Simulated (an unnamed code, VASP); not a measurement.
# Cross-check of PtSeS (1T-PtSSe, 2 layers, AB) between VASP and the unnamed code, part 2 of 2

Aim: how closely do two programs agree when they are given the same cell, functional and k mesh? Of the first pair: The structure shown is the start of the unnamed-code relaxation below; VASP solves that cell, so the two are compared at the walk's first step.

VASP 6.6.1 and the unnamed code.

So far: Set-up; the unnamed code: relaxation, LDA; VASP: single point, LDA, start cell, pair 1.

### Step 4. Comparison

Known differences besides the potentials themselves: the two LDA forms differ slightly; the unnamed code cuts the interaction across the vacuum, VASP repeats the sheet with a dipole correction (LDIPOL); the data sets hold 80 valence electrons in the unnamed code (on its default PAW (the set named soft_2) files) and 44 in VASP; the cutoff is 420 eV in the unnamed code and 400 eV in VASP; VASP's log shows a relativistic correction to its local exchange, the unnamed code's none. Total energies have different zeros and are not compared.

Forces (eV/Å; atoms numbered as in POSCAR):

```csv
atom,"unnamed code x, y, z","VASP x, y, z"
Se1,"0.000, 0.000, -1.038","0.000, 0.000, -1.088"
Se2,"0.000, 0.000, -1.018","0.000, 0.000, -1.065"
Pt3,"0.000, 0.000, -1.918","0.000, 0.000, -1.882"
Pt4,"0.000, 0.000, -1.850","0.000, 0.000, -1.815"
S5,"0.000, 0.000, 2.950","0.000, 0.000, 2.961"
S6,"0.000, 0.000, 2.874","0.000, 0.000, 2.889"
```

The forces differ by 21 meV/Å r.m.s., which is 1.7 % of the r.m.s. force of 1.208 eV/Å (both taken over all components). Where the cell holds vacuum, a pressure given here is an average over it and none of the material.

### Step 5. The unnamed code: relaxation, LDA

This run makes the geometry at which the two programs are then compared.

The structure compared here is the end of the unnamed-code relaxation.

This is the run of step 2 again, met here at its other cell.

### Step 6. VASP: single point, LDA, relaxed cell, pair 2

The same cell, functional (in two slightly different forms), mesh and smearing now go to VASP, with its own data sets.

INCAR

```
SYSTEM = PtSeS
PREC = Accurate
ENCUT = 400
EDIFF = 1E-06
NELM = 120
ISMEAR = -1
SIGMA = 0.05
LREAL = .FALSE.
ALGO = Normal
GGA = CA
NBANDS = 28
LASPH = .TRUE.
LORBIT = 11
LWAVE = .FALSE.
LCHARG = .FALSE.
ISIF = 2
LDIPOL = .TRUE.
IDIPOL = 3
DIPOL = 0.5 0.5 0.501
LVHAR = .TRUE.
GGA_COMPAT = .FALSE.
EFERMI = MIDGAP
NELMDL = -8
KPAR = 2
```

POSCAR

```
PtSeS
1.0
    3.5934547687      0.0000000000      0.0000000000
   -1.7967273843      3.1120231170      0.0000000000
    0.0000000000      0.0000000000     45.5948152947
Se Pt S
2 2 2
Direct
    0.6666666667      0.3333333333      0.4135700903
    0.0000000000      0.0000000000      0.5328089086
    0.0000000000      0.0000000000      0.4426090228
    0.3333333333      0.6666666667      0.5617953197
    0.3333333333      0.6666666667      0.4686863105
    0.6666666667      0.3333333333      0.5878459445
```

KPOINTS

```
Automatic mesh
0
Gamma
9 9 1
0 0 0
```

PAW data sets: Se, Pt and S (LDA family, release 64).

Launch:

```console
> mpirun -np 2 vasp_std
```

Numbers of over 12 decimals in the logs are rounded to 6 here.

What it wrote:

```text
[... set-up lines as in an earlier step ...]
 entering main loop
       N       E                     dE             d eps       ncg     rms          rms(c)
DAV:   1     0.349758677829E+03    0.34976E+03   -0.12898E+04   696   0.937E+02
DAV:   2     0.810974772847E+01   -0.34165E+03   -0.33122E+03  1072   0.203E+02
DAV:   3    -0.361020208392E+02   -0.44212E+02   -0.43728E+02   840   0.853E+01
DAV:   4    -0.371324458496E+02   -0.10304E+01   -0.10192E+01   884   0.152E+01
[...]
DAV:  25    -0.348302107092E+02   -0.11263E-05   -0.28511E-08   460   0.650E-04    0.465E-04
DAV:  26    -0.348302125362E+02   -0.18270E-05   -0.62233E-08   428   0.764E-04    0.160E-04
DAV:  27    -0.348302128892E+02   -0.35296E-06   -0.14786E-08   428   0.365E-04
   1 F= -.34830213E+02 E0= -.34830184E+02  d E =-.583707E-04
```

OUTCAR, selected parts (step 6):

```text
  Total        0.1461479      0.1461479      0.1015976      0.0000000      0.0000000      0.0000000
  in kB        0.4592325      0.4592325      0.3192446      0.0000000      0.0000000      0.0000000
  external PRESSURE =       0.4125699 kB  Pullay stress =       0.0000000 kB

 POSITION                                       TOTAL-FORCE (eV/Angst)
 -----------------------------------------------------------------------------------
      1.79673      1.03734     18.85665         0.000000      0.000000     -0.054464
      0.00000      0.00000     24.29332        -0.000000     -0.000000     -0.056773
      0.00000      0.00000     20.18068         0.000000      0.000000      0.049364
     -0.00000      2.07468     25.61495         0.000000      0.000000      0.046661
     -0.00000      2.07468     21.36967        -0.000000      0.000000      0.007626
      1.79673      1.03734     26.80273         0.000000      0.000000      0.007586
 -----------------------------------------------------------------------------------
    total drift:                                0.000000     -0.000001      0.000109

  FREE ENERGIE OF THE ION-ELECTRON SYSTEM (eV)
  ---------------------------------------------------
  free  energy   TOTEN  =       -34.8302128892 eV

  energy  without entropy=      -34.8301545185  energy(sigma->0) =      -34.83018370

[... 1 part as in an earlier step ...]

[... 2 further parts left out ...]
[key lines of the parts left out:]
E-fermi :  -2.6406
```

### Step 7. Differences

What differs besides the data sets and the points named for the pairs above, as far as they apply: the data sets hold 80 valence electrons in the unnamed code (on its default PAW (the set named soft_2) files) and 44 in VASP. Total energies have different zeros and are not compared.

Compared:

```csv
quantity,unnamed code,VASP,difference
gap on the k mesh (eV),0.832,0.830,+0.001
```

Forces (eV/Å; atoms numbered as in POSCAR):

```csv
atom,"unnamed code x, y, z","VASP x, y, z"
Se1,"0.000, 0.000, -0.007","0.000, 0.000, -0.054"
Se2,"0.000, 0.000, -0.010","0.000, 0.000, -0.057"
Pt3,"0.000, 0.000, 0.011","0.000, 0.000, 0.049"
Pt4,"0.000, 0.000, 0.007","0.000, 0.000, 0.047"
S5,"0.000, 0.000, 0.000","0.000, 0.000, 0.008"
S6,"0.000, 0.000, -0.001","0.000, 0.000, 0.008"
```

The forces differ by 21 meV/Å r.m.s., where the r.m.s. force is 0.004 eV/Å in the unnamed code and 0.025 eV/Å in VASP: the atoms lie near their places of rest in the unnamed code, so a percentage would say little (all taken over all components). A gap on the mesh is an upper bound, since the band edges may lie between its points; neither run holds spin-orbit coupling, which can move the band edges of a compound of Pt. Where the cell holds vacuum, a pressure given here is an average over it and none of the material.

### Step 8. Summary of results

```json
{
 "r.m.s. force difference (single point, LDA, start cell, pair 1)": "1.7 % of the r.m.s. force",
 "r.m.s. force difference (single point, LDA, relaxed cell, pair 2)": "21 meV/Å"
}
```

**Reading.** The r.m.s. force difference is 21 meV/Å (single point, LDA, relaxed cell, pair 2), beyond the 12 meV/Å picked in this series as the mark of a large difference. The data sets hold unlike numbers of valence electrons (80 in the unnamed code and 44 in VASP), so part of the differences may come from the potentials. What causes the difference of the single point, LDA, relaxed cell, pair 2 pair stays open here. Such differences can come from data sets, numerical settings and the points named under the comparisons, not from the functional's error against experiment.

[Lines on the potential files, build, host, timing and source positions are cut from VASP's logs without a mark.]

[Logs are printed without paths, hosts, clocks, repeated set-up lines and the standing remarks that a program may print on its own settings, such as how far it seeks lower states.]

[Hosts, paths, dates, database ids (printed as entryN), source tags and the programs' standing remarks are cut or masked in the printed files.]

[VASP runs that did not converge can be left out without a line of their own.]
